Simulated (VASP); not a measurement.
# Hf2Pd2Se2Br2O3 (P6mm) in VASP: notebook

The runs below take Hf2Pd2Se2Br2O3 through single point, with PBE+D3(BJ), PBE.

All numbers are computed with VASP 6.6.1; they aren't measurements. Logs are shortened: lines on timing, memory, paths and dates and some standing lists are left out, and cuts for length are marked.

### 1 The cell of the first run

The structure is hexagonal, space group P6mm (No. 183). Conventional cell: a = 5.645 Å, b = 5.645 Å, c = 8.253 Å, α = 90.00°, β = 90.00°, γ = 120.00°. Hf (site symmetry 3m) has 3 O at 1.92 Å within 2.5 Å. Within 3.0 Å of Pd (site symmetry 3m) lie 1 Se at 2.31 Å and 3 O at 2.81 Å. Se (site symmetry 3m) has 1 Pd at 2.31 Å and 1 Hf at 2.64 Å within 3.0 Å. Br (site symmetry 6mm) has 6 Pd at 3.26 Å and 6 O at 3.64 Å and 6 Se at 3.99 Å and 2 Br at 4.02 to 4.23 Å within 4.3 Å. Br (site symmetry 6mm) has 6 Hf at 3.39 Å and 6 O at 3.42 Å and 6 Se at 3.68 Å and 2 Br at 4.02 to 4.23 Å within 4.5 Å. Within 2.5 Å of O (site symmetry 2mm) lie 2 Hf at 1.92 Å.

### 2 Single point, PBE+D3(BJ)

File INCAR:

```
PREC     = Accurate       # precision mode
ENCUT    = 520            # plane-wave cutoff, eV
EDIFF    = 1E-7           # SCF threshold, eV
ISMEAR   = -1             # smearing method
SIGMA    = 0.05           # smearing width, eV
LREAL    = False          # projectors in reciprocal space
LASPH    = True           # aspherical terms in the spheres
NELM     = 100            # most SCF steps
ALGO     = Normal         # electronic algorithm
ISIF     = 2              # what is computed and relaxed
LWAVE    = False          # write WAVECAR
LCHARG   = True           # write CHGCAR
GGA      = PE             # functional
IVDW     = 12             # dispersion correction
LELF     = True           # ELF
LVHAR    = True         
NBANDS   = 53             # bands
```

File KPOINTS:

```
regular mesh
0
Gamma
  4 4 3
```

File POSCAR:

```
Hf2Pd2Se2Br2O3
1.0
    5.6447795472     -0.0000028295      0.0000000000
   -2.8223873232      4.8885239014      0.0000000000
    0.0000000000      0.0000000000      8.2534154855
Hf Pd Se Br O
2 2 2 2 3
Direct
    0.3333333333      0.6666666667      0.5410425852
    0.6666666667      0.3333333333      0.5410425852
    0.3333333333      0.6666666667      0.1405890328
    0.6666666667      0.3333333333      0.1405890328
    0.3333333333      0.6666666667      0.8611391226
    0.6666666667      0.3333333333      0.8611391226
    0.0000000000      0.0000000000      0.1403271184
    0.0000000000      0.0000000000      0.6533312611
    0.5000000000      0.0000000000      0.4185133798
    0.0000000000      0.5000000000      0.4185133798
    0.5000000000      0.5000000000      0.4185133798
```

Potentials or basis: VASP PAW PBE potentials, release 64 (Hf_pv, Pd, Se, Br, O).

Launch:

```console
cat potpaw_PBE.64/Hf_pv/POTCAR potpaw_PBE.64/Pd/POTCAR potpaw_PBE.64/Se/POTCAR potpaw_PBE.64/Br/POTCAR potpaw_PBE.64/O/POTCAR > POTCAR
mpirun -np 1 vasp_std > vasp.out
```

OUTCAR:

```text
PREC = Accurate
   ENCUT = 520
   EDIFF = 1E-7
   ISMEAR = -1
   LREAL = False
   LASPH = True
   NELM = 100
   ISIF = 2
   GGA = PE
   IVDW = 12
 IVDW          = 12

 ion  position               nearest neighbor table
   1  0.333  0.667  0.541-  10 1.92   9 1.92  11 1.92   5 2.64   2 3.26   2 3.26   2 3.26   3 3.31

   2  0.667  0.333  0.541-  10 1.92   9 1.92  11 1.92   6 2.64   1 3.26   1 3.26   1 3.26   4 3.31

   3  0.333  0.667  0.141-   5 2.31   4 3.26   4 3.26   4 3.26   1 3.31
   4  0.667  0.333  0.141-   6 2.31   3 3.26   3 3.26   3 3.26   2 3.31
   5  0.333  0.667  0.861-   3 2.31   1 2.64
   6  0.667  0.333  0.861-   4 2.31   2 2.64
   7  0.000  0.000  0.140-
   8  0.000  0.000  0.653-
   9  0.500  0.000  0.419-   1 1.92   2 1.92
  10  0.000  0.500  0.419-   1 1.92   2 1.92
  11  0.500  0.500  0.419-   1 1.92   2 1.92

  LATTYP: Found a hexagonal cell.
 ALAT       =     5.6447795472
 C/A-ratio  =     1.4621324742

  Lattice vectors:

 A1 = (   5.6447795472,  -0.0000028295,   0.0000000000)
 A2 = (  -2.8223873232,   4.8885239014,   0.0000000000)
 A3 = (   0.0000000000,   0.0000000000,   8.2534154855)

Analysis of symmetry for initial positions (statically):
=====================================================================
 Subroutine PRICEL returns:
 Original cell was already a primitive cell.

 Routine SETGRP: Setting up the symmetry group for a
 hexagonal supercell.

 Subroutine GETGRP returns: Found 12 space group operations
 (whereof 12 operations were pure point group operations)
 out of a pool of 24 trial point group operations.

The static configuration has the point symmetry C_6v.

Analysis of symmetry for dynamics (positions and initial velocities):
=====================================================================
 Subroutine PRICEL returns:
 Original cell was already a primitive cell.

 Routine SETGRP: Setting up the symmetry group for a
 hexagonal supercell.

 Subroutine GETGRP returns: Found 12 space group operations
 (whereof 12 operations were pure point group operations)
 out of a pool of 24 trial point group operations.

The dynamic configuration has the point symmetry C_6v.

 Subroutine INISYM returns: Found 12 space group operations
 (whereof 12 operations are pure point group operations),
 and found     1 'primitive' translations

----------------------------------------------------------------------------------------

                                     Primitive cell

  volume of cell :     227.7500

  direct lattice vectors                    reciprocal lattice vectors
     5.644779547 -0.000002830  0.000000000     0.177154888  0.102280304  0.000000000
    -2.822387323  4.888523901  0.000000000     0.000000103  0.204560786  0.000000000
     0.000000000  0.000000000  8.253415485     0.000000000  0.000000000  0.121161960

  length of vectors
     5.644779547  5.644779547  8.253415485     0.204560786  0.204560786  0.121161960

  position of ions in fractional coordinates (direct lattice)
     0.333333333  0.666666667  0.541042585
     0.666666667  0.333333333  0.541042585
     0.333333333  0.666666667  0.140589033
     0.666666667  0.333333333  0.140589033
     0.333333333  0.666666667  0.861139123
     0.666666667  0.333333333  0.861139123
     0.000000000  0.000000000  0.140327118
     0.000000000  0.000000000  0.653331261
     0.500000000  0.000000000  0.418513380
     1.000000000  0.500000000  0.418513380
     0.500000000  0.500000000  0.418513380

  ion indices of the primitive-cell ions
   primitive index   ion index
                 1           1
                 2           2
                 3           3
                 4           4
                 5           5
                 6           6
                 7           7
                 8           8
                 9           9
                10          10
                11          11

----------------------------------------------------------------------------------------

 KPOINTS: regular mesh

Automatic generation of k-mesh.
 Grid dimensions read from file:
 generate k-points for:    4    4    3

 Generating k-lattice:

  Cartesian coordinates                     Fractional coordinates (reciprocal lattice)
     0.044288722  0.025570076  0.000000000     0.250000000 -0.000000000  0.000000000
     0.000000026  0.051140196  0.000000000     0.000000000  0.250000000  0.000000000
     0.000000000  0.000000000  0.040387320     0.000000000  0.000000000  0.333333333

  Length of vectors
     0.051140196  0.051140196  0.040387320

  Shift w.r.t. Gamma in fractional coordinates (k-lattice)
     0.000000000  0.000000000  0.000000000

 Subroutine IBZKPT returns following result:
 ===========================================

 Found      8 irreducible k-points:

 Following reciprocal coordinates:
            Coordinates               Weight
  0.000000  0.000000  0.000000      1.000000
  0.250000  0.000000  0.000000      6.000000
  0.500000  0.000000  0.000000      3.000000
  0.250000  0.250000  0.000000      6.000000
  0.000000  0.000000  0.333333      2.000000
  0.250000  0.000000  0.333333     12.000000
  0.500000  0.000000  0.333333      6.000000
  0.250000  0.250000  0.333333     12.000000
   k-points           NKPTS =      8   k-points in BZ     NKDIM =      8   number of bands    NBANDS=     53
   number of dos      NEDOS =    301   number of ions     NIONS =     11
   total plane-waves  NPLWV = 112896
   dimension x,y,z NGX =    42 NGY =   42 NGZ =   64
   dimension x,y,z NGXF=    84 NGYF=   84 NGZF=  128
   ions per type =               2   2   2   2   3
   NGX,Y,Z   is equivalent  to a cutoff of  12.37, 12.37, 12.89 a.u.
   NGXF,Y,Z  is equivalent  to a cutoff of  24.74, 24.74, 25.78 a.u.
 SYSTEM =  unknown system
   PREC   = accura    normal or accurate (medium, high low for compatibility)
   ISTART =      0    job   : 0-new  1-cont  2-samecut
   ICHARG =      2    charge: 1-file 2-atom 10-const
   ISPIN  =      1    spin polarized calculation?
   LNONCOLLINEAR =      F non collinear calculations
   LSORBIT =      F    spin-orbit coupling
   LASPH  =      T    aspherical Exc in radial PAW
   ENCUT  =  520.0 eV  38.22 Ry    6.18 a.u.  10.50 10.50 15.35*2*pi/ulx,y,z
   NELM   =    100;   NELMIN=  2; NELMDL= -5     # of ELM steps
   EDIFF  = 0.1E-06   stopping-criterion for ELM
   LREAL  =      F    real-space projection
   EDIFFG = 0.1E-05   stopping-criterion for IOM
   NSW    =      0    number of steps for IOM
   IBRION =     -1    ionic relax: 0-MD 1-quasi-New 2-CG
   NFREE  =      0    steps in history (QN), initial steepest desc. (CG)
   ISIF   =      2    stress and relaxation
   ISYM   =      2    0-nonsym 1-usesym 2-fastsym
   POTIM  = 0.5000    time-step for ionic-motion
   TEBEG  =    0.0;   TEEND  =   0.0 temperature during run
   PSTRESS=    0.0 pullay stress
   NELECT =      84.0000    total number of electrons
   NUPDOWN=      -1.0000    fix difference up-down
   EMIN   =  10.00;   EMAX   =-10.00  energy-range for DOS
   EFERMI =   0.00;   METHOD = LEGACY
   ISMEAR =    -1;   SIGMA  =   0.05  broadening in eV -4-tet -1-fermi 0-gaus
   EFERMI_NEDOS =   21; number of points for ismear=-14 and -15
   IALGO  =     38    algorithm
   IMIX   =      4    mixing-type and parameters
     AMIX     =   0.40;   BMIX     =  1.00
     AMIX_MAG =   1.60;   BMIX_MAG =  1.00
  volume/ion in A,a.u.               =      20.70       139.72
  Fermi-wavevector in a.u.,A,eV,Ry     =   1.174037  2.218608 18.753769  1.378363
  Thomas-Fermi vector in A             =   2.310441
   LORBIT       =      0    0 simple, 1 ext, 2 COOP (PROOUT), +10 PAW based schemes
   GGA     = PE    functional components
   LHFCALC =     F    Hartree Fock is set to
   AEXX    =    0.0000 exact exchange contribution
   IVDW    =    12    specifies the selected vdW correction
   LEPSILON=     F    determine dielectric tensor
   LRPA    =     F    only Hartree local field effects (RPA)
 non-spin polarized calculation
  energy-cutoff  :      520.00
  volume of cell :      227.75
 maximum number of plane-waves:      6175
 NGX is ok and might be reduce to    42
   NGX = 21   NGY = 21   NGZ = 31

 number of electron      84.0000019 magnetization

 Free energy of the ion-electron system (eV)
  ---------------------------------------------------
  ext. energy  EPLUGINS =         0.00000000
  ---------------------------------------------------
  free energy    TOTEN  =       -68.03106448 eV

  energy without entropy =      -67.93059272  energy(sigma->0) =      -67.98082860

 E-fermi :   3.0265     XC(G=0):  -9.7633

 val. band max:        3.0222252228   @ k =   0.2500   0.0000   0.3333
 cond. band min:       3.0277143747   @ k =   0.0000   0.0000   0.3333
 fundamental gap:      0.0054891519
 Fermi energy:         3.0264936706

 k-point     1 :       0.0000    0.0000    0.0000
  band No.  band energies     occupation
      1     -28.4584      2.00000
      2     -28.4584      2.00000
      3     -28.2098      2.00000
      4     -28.0320      2.00000
      5     -27.9744      2.00000
      6     -27.9744      2.00000
[... 45 lines left out ...]
     52       8.1992      0.00000
     53       8.1992      0.00000

 k-point     2 :       0.2500    0.0000    0.0000
  band No.  band energies     occupation
      1     -28.4674      2.00000
      2     -28.4146      2.00000
      3     -28.2108      2.00000
      4     -28.0436      2.00000
      5     -28.0100      2.00000
      6     -27.9645      2.00000
[... 45 lines left out ...]
     52       8.2225      0.00000
     53       8.3978      0.00000

 k-point     3 :       0.5000    0.0000    0.0000
  band No.  band energies     occupation
      1     -28.4760      2.00000
      2     -28.3512      2.00000
      3     -28.2284      2.00000
      4     -28.0601      2.00000
      5     -28.0437      2.00000
      6     -27.9549      2.00000
[... 45 lines left out ...]
     52       7.6309      0.00000
     53       8.1616      0.00000

 k-point     4 :       0.2500    0.2500    0.0000
  band No.  band energies     occupation
      1     -28.4809      2.00000
      2     -28.3390      2.00000
      3     -28.2343      2.00000
      4     -28.0585      2.00000
      5     -28.0517      2.00000
      6     -27.9499      2.00000
[... 45 lines left out ...]
     52       7.6953      0.00000
     53       8.2862      0.00000

 k-point     5 :       0.0000    0.0000    0.3333
  band No.  band energies     occupation
      1     -28.4584      2.00000
      2     -28.4584      2.00000
      3     -28.2099      2.00000
      4     -28.0320      2.00000
      5     -27.9744      2.00000
      6     -27.9744      2.00000
[... 45 lines left out ...]
     52       8.1980      0.00000
     53       8.2068      0.00000

 k-point     6 :       0.2500    0.0000    0.3333
  band No.  band energies     occupation
      1     -28.4674      2.00000
      2     -28.4146      2.00000
      3     -28.2108      2.00000
      4     -28.0436      2.00000
      5     -28.0100      2.00000
      6     -27.9645      2.00000
[... 45 lines left out ...]
     52       7.8646      0.00000
     53       8.3629      0.00000

 k-point     7 :       0.5000    0.0000    0.3333
  band No.  band energies     occupation
      1     -28.4760      2.00000
      2     -28.3512      2.00000
      3     -28.2284      2.00000
      4     -28.0601      2.00000
      5     -28.0437      2.00000
      6     -27.9549      2.00000
[... 45 lines left out ...]
     52       7.4788      0.00000
     53       8.0408      0.00000

 k-point     8 :       0.2500    0.2500    0.3333
  band No.  band energies     occupation
      1     -28.4809      2.00000
      2     -28.3390      2.00000
      3     -28.2343      2.00000
      4     -28.0585      2.00000
      5     -28.0517      2.00000
      6     -27.9499      2.00000
[... 45 lines left out ...]
     52       7.6888      0.00000
     53       7.7772      0.00000

------------------------ aborting loop because EDIFF is reached ----------------------------------------

 Edisp (eV)   -3.12313

 E8    (eV) :    -1.3520

  FORCE on cell =-STRESS in cart. coord.  units (eV):
  Direction    XX          YY          ZZ          XY          YZ          ZX
  --------------------------------------------------------------------------------------
  -------------------------------------------------------------------------------------
  Total      -0.61319    -0.61319    -0.53184     0.00000    -0.00000    -0.00000
  in kB      -4.31366    -4.31366    -3.74141     0.00000    -0.00000    -0.00000
  external pressure =       -4.12 kB  Pullay stress =        0.00 kB

 VOLUME and BASIS-vectors are now :
 -----------------------------------------------------------------------------
  energy-cutoff  :      520.00
  volume of cell :      227.75
      direct lattice vectors                 reciprocal lattice vectors
     5.644779547 -0.000002830  0.000000000     0.177154888  0.102280304  0.000000000
    -2.822387323  4.888523901  0.000000000     0.000000103  0.204560786  0.000000000
     0.000000000  0.000000000  8.253415485     0.000000000  0.000000000  0.121161960

 POSITION                                       TOTAL-FORCE (eV/Angst)
 -----------------------------------------------------------------------------------
      0.00000      3.25901      4.46545         0.000000     -0.000000     -0.182313
      2.82239      1.62951      4.46545        -0.000000      0.000000     -0.182313
      0.00000      3.25901      1.16034        -0.000000      0.000000      0.044303
      2.82239      1.62951      1.16034         0.000000     -0.000000      0.044303
      0.00000      3.25901      7.10734        -0.000000      0.000000     -0.040833
      2.82239      1.62951      7.10734         0.000000     -0.000000     -0.040833
      0.00000      0.00000      1.15818         0.000000     -0.000000     -0.000761
      0.00000      0.00000      5.39221        -0.000000      0.000000     -0.003976
      2.82239     -0.00000      3.45416         0.000000      0.000000      0.120808
     -1.41119      2.44426      3.45416         0.000000     -0.000000      0.120808
      1.41120      2.44426      3.45416        -0.000000      0.000000      0.120808
 -----------------------------------------------------------------------------------
    total drift:                               -0.000000     -0.000000     -0.000825

  FREE ENERGIE OF THE ION-ELECTRON SYSTEM (eV)
  ---------------------------------------------------
  free  energy   TOTEN  =       -71.1541962788 eV

  energy  without entropy=      -71.0537245189  energy(sigma->0) =      -71.10396040
```

It took 5.6 min on 1 thread of Intel Xeon 8259CL, shared host; peak memory 0.41 GiB.

What came out:

```
Free energy                : -71.1542 eV
Pressure                   : -0.4 GPa
Largest force              : 0.182 eV/Å
Band gap on the k mesh     : zero (bands 42 and 43 overlap by 0.07 eV)
Dispersion energy per atom : -0.284 eV
```

Forces on the atoms (eV/Å):
```
Hf   0.000  0.000 -0.182
Hf   0.000  0.000 -0.182
Pd   0.000  0.000  0.044
Pd   0.000  0.000  0.044
Se   0.000  0.000 -0.041
Se   0.000  0.000 -0.041
Br   0.000  0.000 -0.001
Br   0.000  0.000 -0.004
O    0.000  0.000  0.121
O    0.000  0.000  0.121
O    0.000  0.000  0.121
```

Levels at points of the mesh, in eV from the Fermi level:
| k point | band 40 | band 41 | band 42 | band 43 | band 44 | band 45 |
| --- | --- | --- | --- | --- | --- | --- |
| (0.00, 0.00, 0.00) | -0.01 | -0.01 | 0.05 | 0.36 | 0.36 | 1.29 |
| (0.50, 0.00, 0.00) | -0.81 | -0.45 | -0.26 | 0.06 | 0.41 | 2.32 |

Caveat: spin-orbit coupling is left out, which moves the levels of the heavy elements.

### 3 Single point, PBE+D3(BJ)

This run uses another cell than the first one, of 20.85 Å³/atom.

File INCAR:

```
SYSTEM = Hf2Pd2Se2Br2O3
PREC = Accurate ; ENCUT = 520
EDIFF = 1E-7 ; ISMEAR = -1
SIGMA = 0.05 ; LREAL = .FALSE.
LASPH = .TRUE. ; NELM = 60
ALGO = Fast ; ISIF = 2
LWAVE = .FALSE. ; LCHARG = .FALSE.
GGA = PE ; IVDW = 12
NBANDS = 53
```

File KPOINTS:

```
Automatic mesh
0
G
  4 4 3
  0 0 0
```

File POSCAR:

```
Hf2Pd2Se2Br2O3
1.0
    5.6585424325     -0.0000028364      0.0000000000
   -2.8292687599      4.9004429132      0.0000000000
    0.0000000000      0.0000000000      8.2725888714
Hf Pd Se Br O
2 2 2 2 3
Direct
    0.3333333333      0.6666666667      0.5409238574
    0.6666666667      0.3333333333      0.5409238574
    0.3333333333      0.6666666667      0.1397759496
    0.6666666667      0.3333333333      0.1397759496
    0.3333333333      0.6666666667      0.8607543754
    0.6666666667      0.3333333333      0.8607543754
    0.0000000000      0.0000000000      0.1403351476
    0.0000000000      0.0000000000      0.6533241345
    0.5000000000      0.0000000000      0.4193907844
    0.0000000000      0.5000000000      0.4193907844
    0.5000000000      0.5000000000      0.4193907844
```

Potentials or basis: VASP PAW PBE potentials, release 64 (Hf_pv, Pd, Se, Br, O).

Launch:

```console
cat potpaw_PBE.64/Hf_pv/POTCAR potpaw_PBE.64/Pd/POTCAR potpaw_PBE.64/Se/POTCAR potpaw_PBE.64/Br/POTCAR potpaw_PBE.64/O/POTCAR > POTCAR
mpirun -np 1 vasp_std > vasp.out
```

Wall time 2.9 min (1 thread of Oxide Virtual Turin-like, shared host); peak memory 0.37 GiB.

It converged, with:

```yaml
Free_energy: -71.1520 eV
Pressure: -0.7 GPa
Largest_force: 0.181 eV/Å
Band_gap_on_the_k_mesh: zero (bands 42 and 43 overlap by 0.07 eV)
Dispersion_energy_per_atom: -0.282 eV
```

Forces on the atoms (eV/Å):
```
Hf   0.000  0.000 -0.181
Hf   0.000  0.000 -0.181
Pd   0.000  0.000  0.044
Pd   0.000  0.000  0.044
Se   0.000  0.000 -0.042
Se   0.000  0.000 -0.042
Br   0.000  0.000 -0.001
Br   0.000  0.000 -0.003
O    0.000  0.000  0.122
O    0.000  0.000  0.122
O    0.000  0.000  0.122
```

Levels at points of the mesh, in eV from the Fermi level:
```csv
k point,band 38,band 39,band 40,band 41,band 42,band 43,band 44,band 45,band 46,band 47
"(0.00, 0.00, 0.00)",-1.29,-0.90,-0.01,-0.01,0.05,0.36,0.36,1.28,1.65,1.65
"(0.50, 0.00, 0.00)",-0.90,-0.82,-0.80,-0.44,-0.26,0.06,0.41,2.34,2.34,2.83
```

Caveat: three body term missing; spin-orbit coupling is left out, which moves the levels of the heavy elements.

[end of part 1 of 2]

The gap in the log of VASP goes by the Fermi energy; the results here count the filled bands.